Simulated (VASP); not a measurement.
All values below come from r2SCAN meta-GGA, VASP's PBE PAW potentials (set 64) (plane waves; VASP).

VASP input:

File KPOINTS:
```
Automatic
0
Gamma
  11 11 11
0 0 0
```

File POSCAR:
```
MgO
1
   -0.0000000000     2.0601205143     2.0601205143
    2.0601205143     0.0000000000     2.0601205143
    2.0601205143     2.0601205143    -0.0000000000
Mg O
1 1
Direct
  0.0000000000   0.0000000000   0.0000000000
  0.5000000000   0.5000000000   0.5000000000
```

### INCAR
```
SYSTEM = MgO
PREC = Accurate; ENCUT = 620; LREAL = F
LASPH = T
EDIFF = 1E-6; NELM = 100; ALGO = Normal
LMIXTAU = T
ISMEAR = 0; SIGMA = 0.05
METAGGA = R2SCAN
IBRION = 2; NSW = 40; ISIF = 3
EDIFFG = -0.02; PSTRESS = 100
LWAVE = F; LCHARG = F
```

POTCAR, in this order: Mg O (PBE.64 set). Program: vasp_std.

Problem. Estimate the energy per atom (σ→0, without the PV term), band gap (on the k-mesh).

Solution. 
```yaml
energy per atom (σ→0): -8.068 eV/atom
band gap (on the k-mesh): 6.31 eV
```

File OSZICAR:
```
...
DAV:  12    -0.161353610855E+02   -0.45002E-04   -0.97394E-05   904   0.183E-01    0.395E-02
DAV:  13    -0.161353372477E+02    0.23838E-04   -0.39037E-04   952   0.250E-01    0.342E-03
DAV:  14    -0.161354540300E+02   -0.11678E-03   -0.27633E-05   920   0.895E-02    0.145E-03
DAV:  15    -0.161354458623E+02    0.81677E-05   -0.40616E-07   824   0.836E-03    0.193E-03
DAV:  16    -0.161354520550E+02   -0.61926E-05   -0.63778E-07   544   0.816E-03    0.369E-04
DAV:  17    -0.161354507109E+02    0.13441E-05   -0.82243E-08   520   0.468E-03    0.807E-05
DAV:  18    -0.161354508079E+02   -0.96981E-07   -0.31221E-09   488   0.871E-04
   1 F= -.15044017E+02 E0= -.15044017E+02  d E =-.150440E+02
```

The compound is MgO in the rock salt structure. It was relaxed first under an external pressure of 10 GPa. With PSTRESS set, F and E0 in the last line of OSZICAR include the PV term, so they are enthalpies; the DAV lines give the energy without it.
